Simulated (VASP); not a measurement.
Given:

```
CELL_PARAMETERS angstrom
      1.70675    -2.95617     0.00000
      1.70675     2.95617     0.00000
      0.00000     0.00000     5.51154
ATOMIC_POSITIONS crystal
  Tl 0.33333 0.66667 0.25000
  Tl 0.66667 0.33333 0.75000
```

All values below come from vdW-DF-cx, VASP's PBE PAW potentials (set 64) (plane waves; VASP). Numerical set-up: 520 eV cut-off, 12×12×7 Γ-centred mesh, first-order Methfessel-Paxton smearing of 0.10 eV, potentials Tl_d.

### Question
The ions and cell shape at fixed volume are relaxed. Predict the relaxed structure.

### Answer

```
CELL_PARAMETERS angstrom
      1.73075    -2.99775     0.00000
      1.73075     2.99775     0.00000
      0.00000     0.00000     5.35973
ATOMIC_POSITIONS crystal
  Tl 0.33333 0.66667 0.25000
  Tl 0.66667 0.33333 0.75000
```
Space group P6_3/mmc (194), at a tolerance of 0.03 Å.

### Question
How much energy does the relaxation gain?

### Answer
The energy (σ→0) changes by -4.0 meV/atom, in 5 ionic steps.

| step | E(σ→0) (eV) | max force (eV/Å) | pressure (GPa) | volume (Å³) |
|---|---|---|---|---|
| 1 | 1.4917 | 0.000 | 1.25 | 55.62 |
| 2 | 1.4880 | 0.000 | 1.25 | 55.62 |
| 3 | 1.4845 | 0.000 | 1.31 | 55.62 |
| 4 | 1.4854 | 0.000 | 1.53 | 55.62 |
| 5 | 1.4836 | 0.000 | 1.40 | 55.62 |

The compound is Tl in the hcp structure. This cell is one point of a volume scan, at 0.97 of the reference volume. Symmetry was kept, so distortions that lower it aren't found.
